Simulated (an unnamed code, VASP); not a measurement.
**Zr2CO2 (twisted Zr2CO2 MXene bilayer, 27.80 deg) in two plane-wave programs**

Wanted: the spread between two codes on one cell, functional and k mesh. Of the first pair: The structure shown is the start of the unnamed-code relaxation below; VASP solves that cell, so the two are compared at the walk's first step.

Program: the unnamed code. Level of theory: plane waves, with VASP 6.6.1 beside it; PBE with D4. Results are calculated unless marked as measured.

**1. The structure**

The cell holds 130 atoms: 26 C, 52 Zr and 52 O. Cell: a = 11.934 Å, b = 11.934 Å, c = 28.150 Å, α = 90.0°, β = 90.0°, γ = 120.0°. It derives from Zr2CO2 (Zr2CO2 MXene). As first built, before any earlier steps moved the atoms or strained the cell (in the runner's words): Zr2CO2 MXene (a = 3.31 A) under Zr2CO2 MXene (a = 3.31 A), bilayer, commensurate cell of 13 unit cells a layer, twist 27.80 deg; facing atoms 2.95 A apart;; flat layers, displaced by a Gaussian of 0.01 A. Vacuum lies along c.

**2. The unnamed code: relaxation, PBE with D4**

The unnamed code runs on its default PAW (the set named soft_2) files.

The two programs are compared at the cell with which this relaxation starts, whose forces are those of its first step.

Contents of input.yaml:

```yaml
crystal:
  lattice:
    - [11.9344, 0.0, 0.0]
    - [-5.9672, 10.33549, 0.0]
    - [0.0, 0.0, 28.15]
  atoms:
    - { symbol: C, position: [0.00029, 0.99932, 0.36588] }
    - { symbol: Zr, position: [0.12882, 0.17888, 0.41452] }
    - { symbol: Zr, position: [0.17922, 0.05206, 0.31693] }
    - { symbol: O, position: [0.17998, 0.05147, 0.44799] }
    - { symbol: O, position: [0.12741, 0.17952, 0.28383] }
    - { symbol: C, position: [0.07753, 0.30917, 0.36598] }
    - { symbol: Zr, position: [0.20274, 0.48684, 0.41404] }
    - { symbol: Zr, position: [0.25734, 0.35852, 0.31765] }
    - { symbol: O, position: [0.25557, 0.357, 0.44664] }
    - { symbol: O, position: [0.20425, 0.48799, 0.28343] }
    - { symbol: C, position: [0.15425, 0.61579, 0.36608] }
    - { symbol: Zr, position: [0.28107, 0.79518, 0.41449] }
    - { symbol: Zr, position: [0.33332, 0.66624, 0.31697] }
    - { symbol: O, position: [0.33398, 0.66645, 0.44758] }
    - { symbol: O, position: [0.28287, 0.7953, 0.28438] }
    - { symbol: C, position: [0.2291, 0.92238, 0.36574] }
    - { symbol: Zr, position: [0.35871, 0.10285, 0.41436] }
    - { symbol: Zr, position: [0.41058, 0.97306, 0.31795] }
    - { symbol: O, position: [0.40941, 0.97537, 0.4481] }
    - { symbol: O, position: [0.35962, 0.1054, 0.28403] }
    - { symbol: C, position: [0.30817, 0.23091, 0.36616] }
    - { symbol: Zr, position: [0.43582, 0.40967, 0.41463] }
    - { symbol: Zr, position: [0.48852, 0.28198, 0.31676] }
    - { symbol: O, position: [0.48796, 0.28235, 0.44738] }
    - { symbol: O, position: [0.4363, 0.41098, 0.28365] }
    - { symbol: C, position: [0.38426, 0.53801, 0.36566] }
    - { symbol: Zr, position: [0.51252, 0.71659, 0.41447] }
    - { symbol: Zr, position: [0.56452, 0.59061, 0.31752] }
    - { symbol: O, position: [0.56482, 0.59104, 0.44835] }
    - { symbol: O, position: [0.5141, 0.7192, 0.2843] }
[... 94 atom lines left out ...]
    - { symbol: O, position: [0.20074, 0.76856, 0.55246] }
    - { symbol: C, position: [0.30292, 0.12736, 0.63379] }
    - { symbol: Zr, position: [0.12223, 0.00046, 0.68277] }
    - { symbol: Zr, position: [0.17379, 0.17888, 0.58542] }
    - { symbol: O, position: [0.17509, 0.17921, 0.71641] }
    - { symbol: O, position: [0.12307, 0.99995, 0.55238] }
kpoints:
  mp_grid: { grid: [1, 1, 1] }
hamiltonian:
  xc: pbe
  dispersion: d4
scf:
  occupations: { method: fixed }
output:
  forces: true
relax:
  f_tol: 0.03
  max_steps: 140
```

On the command line:

```
$ dft run input.yaml --threads 4 --pin off --max-ram 8192MiB --backend cpu --events-out ev --progress --plain --runs-dir out
```

Numbers of over 12 decimals in the logs are rounded to 6 here.

The program printed:

```text
Engine: dft, aarch64-unknown-linux-gnu
Pseudopotentials: kind: paw
Pseudopotential: C, paw, valence charge 4, recommended cutoff 420 eV (normal), C.paw
Pseudopotential: Zr, paw, valence charge 12, recommended cutoff 420 eV (normal), Zr.paw
Pseudopotential: O, paw, valence charge 6, recommended cutoff 420 eV (normal), O.paw
Functional definition: PBE
  parameter kappa = 0.804
  parameter beta = 0.066725
  exchange = pbe_x(kappa = kappa, mu = beta*pi^2/3)
  correlation = pbe_c(beta = beta)
Crystal: 130 atoms, lattice volume = 3472.243 Å³
Basis set: ecut = 420 eV, 67823 PW (Γ), exchange–correlation on 160×160×384 points (8 copies of the dense FFT grid, shifted against one another)
Bands: 650, of which v1, the nominal top of the filled ones, is band 520 counted from 1 (519 counted from 0)
Symmetry: 1 space group operations
Space group: P1 (ITA 1), of the structure as read, at distance tolerance 1.5e-4 Å
k-points: 1
Non-local potential: C, projectors of the file, l = 0: 2, l = 1: 2, l = 2: 1
Non-local potential: Zr, projectors of the file, l = 0: 3, l = 1: 2, l = 2: 2, l = 3: 2
Non-local potential: O, projectors of the file, l = 0: 2, l = 1: 2, l = 2: 1
PAW form: soft (Blöchl's): semilocal exchange-correlation on the pseudo side does not see the compensation charge
PAW one-centre angular grid: C, 110 points (default); XC on 64 Gauss nodes
PAW one-centre angular grid: Zr, 590 points (default); XC on 64 Gauss nodes
PAW one-centre angular grid: O, 110 points (default); XC on 64 Gauss nodes
Initial density: superposition of atomic densities (neutral atoms: chi_scale 0, normalization atom), corrected by the library's trained network
Initial wavefunctions: pseudopotential atomic-orbital guess
Functional: x = pbe(κ = 0.804, μ = 0.219515), c = pbe(β = 0.066725)
SCF iter   1: F=—  HF=-253771.900555 eV  |F-HF|=—  |Δ(HF+E_count)|=         —  Δρ=4.16e-3  dr2=9.05e-1  ethr=1.77e-3  ⟨swp⟩=5.0  Hψ=2401  notcnv=0  defer=106
preconditioner: auto → Resta (q_TF=auto, 2.232 Å⁻¹)  ε∞=3.8  [insulator: Δε(μ)=1.507 eV  Ē_g=9.483 eV  n_scr=636 (ndim 8)  ℏωp=15.7 eV  f_vac=0.492  ε∞_Penn≈3.8  vacuum switching on, ρ_ref=6.5e-3 e/Å³]
SCF iter   2: F=—  HF=-253771.752053 eV  |F-HF|=—  |Δ(HF+E_count)|=   1.49e-1  Δρ=1.89e-3  dr2=1.36e-1  ethr=8.70e-5  ⟨swp⟩=2.0  Hψ=958  notcnv=0  defer=126
SCF iter   3: F=—  HF=-253771.742192 eV  |F-HF|=—  |Δ(HF+E_count)|=   9.86e-3  Δρ=9.86e-4  dr2=3.51e-2  ethr=1.31e-5  ⟨swp⟩=3.0  Hψ=812  notcnv=0  defer=128
SCF iter   4: F=—  HF=-253771.749475 eV  |F-HF|=—  |Δ(HF+E_count)|=   7.28e-3  Δρ=8.23e-4  dr2=3.26e-2  ethr=3.37e-6  ⟨swp⟩=3.0  Hψ=880  notcnv=0  defer=128
SCF iter   5: F=—  HF=-253771.748577 eV  |F-HF|=—  |Δ(HF+E_count)|=   8.97e-4  Δρ=1.56e-4  dr2=9.20e-4  ethr=3.13e-6  ⟨swp⟩=2.0  Hψ=810  notcnv=0  defer=128
SCF iter   6: F=—  HF=-253771.754118 eV  |F-HF|=—  |Δ(HF+E_count)|=   5.54e-3  Δρ=6.77e-5  dr2=2.19e-4  ethr=8.85e-8  ⟨swp⟩=3.0  Hψ=976  notcnv=0  defer=102
SCF iter   7: F=-253771.754159 eV  HF=-253771.754165 eV  |F-HF|=5.52e-6  |Δ(HF+E_count)|=   4.68e-5  Δρ=2.07e-5  dr2=1.86e-5  ethr=2.16e-9  ⟨swp⟩=3.0  Hψ=2469  notcnv=0
SCF 1 converged in 7 iterations: F = -253771.754159 eV  dr2 = 1.86e-5
  greatest PAW one-centre occupation: 0.995 electrons in one spin orbital (limit 2), on the Zr atom at site 87 (counted from 0), in its partial waves of l = 0
relax step   1: F+E_penalty+E_count = -253771.75415918 eV  Δ(F+E_penalty+E_count) = +0.000e0 eV  max|allowed force component| = 9.192e-1 eV/Å  Δτ_max = 0.0000 Å  (7 SCF iters, dr2 threshold 2.25e-5 eV, accepted)
Initial density: handed on by an earlier stage of this run
Initial wavefunctions: those handed on with the density
iter 1 solved again at ethr=4.32e-4 eV; its pass at ethr=3.10e-3 eV (dr2=4.50e0 eV) is discarded
SCF iter   1: F=—  HF=-253770.650065 eV  |F-HF|=—  |Δ(HF+E_count)|=         —  Δρ=1.07e-2  dr2=4.59e0  ethr=4.32e-4  ⟨swp⟩=1.0  Hψ=1986  notcnv=0  defer=106
preconditioner: auto → Resta (q_TF=auto, 2.232 Å⁻¹)  ε∞=3.8  [insulator: Δε(μ)=1.033 eV  Ē_g=9.438 eV  n_scr=636 (ndim 8)  ℏωp=15.7 eV  f_vac=0.479  ε∞_Penn≈3.8  vacuum switching on, ρ_ref=6.5e-3 e/Å³]
SCF iter   2: F=—  HF=-253769.947504 eV  |F-HF|=—  |Δ(HF+E_count)|=   7.03e-1  Δρ=5.26e-3  dr2=1.19e0  ethr=4.32e-4  ⟨swp⟩=3.0  Hψ=868  notcnv=0  defer=123
SCF iter   3: F=—  HF=-253769.812444 eV  |F-HF|=—  |Δ(HF+E_count)|=   1.35e-1  Δρ=3.25e-3  dr2=4.08e-1  ethr=1.15e-4  ⟨swp⟩=3.0  Hψ=1010  notcnv=0  defer=127
SCF iter   4: F=—  HF=-253769.785198 eV  |F-HF|=—  |Δ(HF+E_count)|=   2.72e-2  Δρ=1.01e-3  dr2=6.67e-2  ethr=3.93e-5  ⟨swp⟩=2.0  Hψ=859  notcnv=0  defer=127
SCF iter   5: F=—  HF=-253769.782820 eV  |F-HF|=—  |Δ(HF+E_count)|=   2.38e-3  Δρ=4.63e-4  dr2=9.02e-3  ethr=6.41e-6  ⟨swp⟩=3.0  Hψ=812  notcnv=0  defer=128
[...]
- { symbol: O, position: [0.486998, 0.281886, 0.449283] }
    - { symbol: O, position: [0.435886, 0.410406, 0.284898] }
    - { symbol: C, position: [0.384481, 0.538577, 0.366993] }
    - { symbol: Zr, position: [0.512792, 0.718117, 0.416328] }
    - { symbol: Zr, position: [0.564012, 0.589771, 0.317422] }
    - { symbol: O, position: [0.563737, 0.589527, 0.448519] }
    - { symbol: O, position: [0.512826, 0.718030, 0.284897] }
    - { symbol: C, position: [0.461543, 0.846282, 0.366962] }
    - { symbol: Zr, position: [0.589752, 0.025697, 0.416259] }
    - { symbol: Zr, position: [0.641021, 0.897485, 0.317545] }
    - { symbol: O, position: [0.641078, 0.897524, 0.449049] }
    - { symbol: O, position: [0.589745, 0.025780, 0.284889] }
    - { symbol: C, position: [0.538385, 0.153931, 0.367015] }
    - { symbol: Zr, position: [0.666627, 0.333613, 0.416728] }
    - { symbol: Zr, position: [0.717892, 0.205192, 0.317505] }
    - { symbol: O, position: [0.717831, 0.205697, 0.448785] }
    - { symbol: O, position: [0.666607, 0.333357, 0.284932] }
    - { symbol: C, position: [0.615343, 0.461565, 0.367012] }
    - { symbol: Zr, position: [0.743657, 0.641157, 0.416310] }
    - { symbol: Zr, position: [0.794763, 0.512828, 0.317538] }
    - { symbol: O, position: [0.795056, 0.513319, 0.449082] }
    - { symbol: O, position: [0.743433, 0.641079, 0.284897] }
    - { symbol: C, position: [0.692350, 0.769412, 0.367015] }
    - { symbol: Zr, position: [0.820437, 0.948680, 0.416867] }
    - { symbol: Zr, position: [0.871713, 0.820600, 0.317587] }
    - { symbol: O, position: [0.872123, 0.820649, 0.449157] }
    - { symbol: O, position: [0.820471, 0.948825, 0.284931] }
    - { symbol: C, position: [0.769161, 0.077042, 0.367013] }
    - { symbol: Zr, position: [0.897350, 0.256438, 0.416325] }
    - { symbol: Zr, position: [0.948653, 0.128227, 0.317568] }
    - { symbol: O, position: [0.948119, 0.128041, 0.449051] }
    - { symbol: O, position: [0.897392, 0.256549, 0.284915] }
    - { symbol: C, position: [0.846171, 0.384847, 0.367031] }
    - { symbol: Zr, position: [0.974222, 0.563964, 0.416410] }
    - { symbol: Zr, position: [0.025638, 0.435999, 0.317517] }
    - { symbol: O, position: [0.026146, 0.435645, 0.448838] }
    - { symbol: O, position: [0.974338, 0.564199, 0.284907] }
    - { symbol: C, position: [0.922955, 0.692407, 0.366948] }
    - { symbol: Zr, position: [0.051287, 0.871960, 0.416384] }
    - { symbol: Zr, position: [0.102513, 0.743628, 0.317514] }
    - { symbol: O, position: [0.101639, 0.743342, 0.448923] }
    - { symbol: O, position: [0.051252, 0.871925, 0.284915] }
    - { symbol: C, position: [0.149065, 0.588818, 0.632861] }
    - { symbol: Zr, position: [0.969598, 0.460613, 0.682412] }
    - { symbol: Zr, position: [0.021016, 0.640325, 0.583468] }
    - { symbol: O, position: [0.020868, 0.640110, 0.714997] }
    - { symbol: O, position: [0.968965, 0.460975, 0.551080] }
    - { symbol: C, position: [0.072069, 0.819440, 0.632889] }
    - { symbol: Zr, position: [0.892622, 0.691357, 0.682351] }
    - { symbol: Zr, position: [0.943671, 0.870632, 0.583243] }
    - { symbol: O, position: [0.944020, 0.870899, 0.714991] }
    - { symbol: O, position: [0.892554, 0.691140, 0.550837] }
    - { symbol: C, position: [0.841292, 0.511889, 0.632945] }
    - { symbol: Zr, position: [0.661831, 0.383644, 0.682300] }
    - { symbol: Zr, position: [0.713269, 0.563085, 0.583538] }
    - { symbol: O, position: [0.713058, 0.563144, 0.715021] }
    - { symbol: O, position: [0.661967, 0.383424, 0.550716] }
    - { symbol: C, position: [0.995130, 0.050324, 0.632886] }
    - { symbol: Zr, position: [0.815745, 0.922110, 0.682261] }
    - { symbol: Zr, position: [0.867242, 0.101710, 0.583304] }
[...]
- { symbol: C, position: [0.764534, 0.742719, 0.632917] }
[...]
- { symbol: C, position: [0.533687, 0.434889, 0.632878] }
[...]
- { symbol: C, position: [0.918335, 0.281122, 0.632872] }
[...]
- { symbol: C, position: [0.687455, 0.973293, 0.632933] }
[...]
- { symbol: C, position: [0.456620, 0.665681, 0.632879] }
[...]
- { symbol: C, position: [0.225986, 0.358006, 0.632928] }
    - { symbol: Zr, position: [0.046474, 0.229784, 0.682371] }
    - { symbol: Zr, position: [0.097639, 0.409332, 0.583399] }
    - { symbol: O, position: [0.097794, 0.409318, 0.714966] }
    - { symbol: O, position: [0.047154, 0.230271, 0.550924] }
    - { symbol: C, position: [0.610571, 0.204137, 0.632887] }
    - { symbol: Zr, position: [0.431135, 0.076022, 0.682353] }
    - { symbol: Zr, position: [0.482393, 0.255590, 0.583021] }
    - { symbol: O, position: [0.482337, 0.255425, 0.714969] }
    - { symbol: O, position: [0.430951, 0.076321, 0.550915] }
    - { symbol: C, position: [0.379877, 0.896556, 0.632919] }
    - { symbol: Zr, position: [0.200355, 0.768253, 0.682348] }
    - { symbol: Zr, position: [0.251649, 0.947811, 0.583586] }
    - { symbol: O, position: [0.251592, 0.947770, 0.714992] }
    - { symbol: O, position: [0.201211, 0.768721, 0.550915] }
    - { symbol: C, position: [0.302871, 0.127317, 0.632875] }
    - { symbol: Zr, position: [0.123376, -0.000968219, 0.682424] }
    - { symbol: Zr, position: [0.174757, 0.178540, 0.583594] }
    - { symbol: O, position: [0.174733, 0.178509, 0.714998] }
    - { symbol: O, position: [0.122851, 0.998430, 0.551201] }
```

Elapsed: 4 min, on 4 threads of Arm Neoverse V2, shared host; peak memory 5 GiB.

**3. VASP: single point, PBE with D4, start cell, pair 1**

The same cell, functional and mesh now go to VASP, with its own data sets.

Lines of VASP's logs that name or quote its potential files are left out.

Contents of INCAR:

```
SYSTEM = Zr2CO2
PREC = Accurate
ENCUT = 520
EDIFF = 1E-06
NELM = 120
ISMEAR = 0
SIGMA = 0.01
LREAL = Auto
ALGO = Normal
GGA = PE
IVDW = 13
NBANDS = 624
LASPH = .TRUE.
LORBIT = 11
LWAVE = .FALSE.
LCHARG = .FALSE.
ISIF = 2
GGA_COMPAT = .FALSE.
EFERMI = MIDGAP
NCORE = 4
```

Contents of POSCAR:

```
Zr2CO2
1.0
   11.9344000000      0.0000000000      0.0000000000
   -5.9672000000     10.3354900000      0.0000000000
    0.0000000000      0.0000000000     28.1500000000
C Zr O
26 52 52
Direct
    0.0002902802      0.9993236895      0.3658792185
    0.0775293009      0.3091677318      0.3659786856
    0.1542471394      0.6157908333      0.3660817052
    0.2290938373      0.9223752333      0.3657406750
    0.3081683729      0.2309130965      0.3661598579
    0.3842602073      0.5380102927      0.3656589698
    0.4608126653      0.8462298353      0.3656198934
    0.5389304034      0.1539936665      0.3662309059
    0.6155668819      0.4610908626      0.3656802842
    0.6921253378      0.7707133382      0.3657690941
    0.7696235281      0.0781095042      0.3661811723
    0.8479900483      0.3871417804      0.3658294849
    0.9222474026      0.6922458442      0.3661598579
    0.1486911353      0.5888254935      0.6342309059
    0.0722829649      0.8210641198      0.6344902309
    0.8417129208      0.5120221683      0.6345612789
    0.9937386398      0.0490639534      0.6342309059
    0.7646659198      0.7431674744      0.6342486679
    0.5322699181      0.4342609784      0.6333285968
    0.9192827157      0.2810510194      0.6330799290
    0.6867081851      0.9743514821      0.6349094139
    0.4571153994      0.6656384942      0.6334706927
    0.2258757691      0.3586090258      0.6342202487
    0.6100948148      0.2037832749      0.6342309059
    0.3778752159      0.8965032137      0.6340994671
    0.3029198303      0.1273572903      0.6337904085
    0.1288213523      0.1788787953      0.4145186501
    0.1792190883      0.0520633274      0.3169307282
    0.2027378298      0.4868371021      0.4140390764
    0.2573377935      0.3585219472      0.3176483126
[... 94 atom lines left out ...]
    0.4811012186      0.2543662661      0.7160390764
    0.4302232467      0.0763098798      0.5524014210
    0.2535421829      0.9483633577      0.7152007105
    0.2007411949      0.7685557240      0.5524582593
    0.1750878585      0.1792077589      0.7164085258
    0.1230742307      0.9999525905      0.5523801066
```

Contents of KPOINTS:

```
Automatic mesh
0
Gamma
1 1 1
0 0 0
```

PAW data sets: C, Zr_sv and O (PBE family, release 64).

On the command line:

```
$ mpirun -np 16 vasp_gam
```

The program printed:

```text
[banner, memory and clock lines left out]
running   16 mpi-ranks, on    1 nodes
[...]
LDA part: xc-table for (Slater+PW92), standard interpolation
 POSCAR, INCAR and KPOINTS ok, starting setup
[...]
entering main loop
       N       E                     dE             d eps       ncg     rms          rms(c)
DAV:   1     0.148296370069E+05    0.14830E+05   -0.60314E+05  1360   0.163E+03
DAV:   2     0.223030231966E+03   -0.14607E+05   -0.14234E+05  1560   0.491E+02
DAV:   3    -0.133410799857E+04   -0.15571E+04   -0.15394E+04  1592   0.152E+02
DAV:   4    -0.146760486496E+04   -0.13350E+03   -0.13333E+03  2040   0.396E+01
[...]
DAV:  27    -0.122983785312E+04   -0.41143E-05   -0.95144E-08   792   0.334E-04    0.195E-04
DAV:  28    -0.122983785423E+04   -0.11079E-05   -0.27883E-08   744   0.211E-04    0.108E-04
DAV:  29    -0.122983785468E+04   -0.45646E-06    0.78843E-09   760   0.132E-04
   1 F= -.12521989E+04 E0= -.12521989E+04  d E =0.000000E+00
```

(Part 1 of 2 ends here.)

[Lines on the potential files, build, host, timing and source positions are cut from VASP's logs without a mark.]

[Logs are printed without paths, hosts, clocks, repeated set-up lines and the standing remarks that a program may print on its own settings, such as how far it seeks lower states.]

[Hosts, paths, dates, database ids (printed as entryN), source tags and the programs' standing remarks are cut or masked in the printed files.]

[VASP runs that did not converge can be left out without a line of their own.]
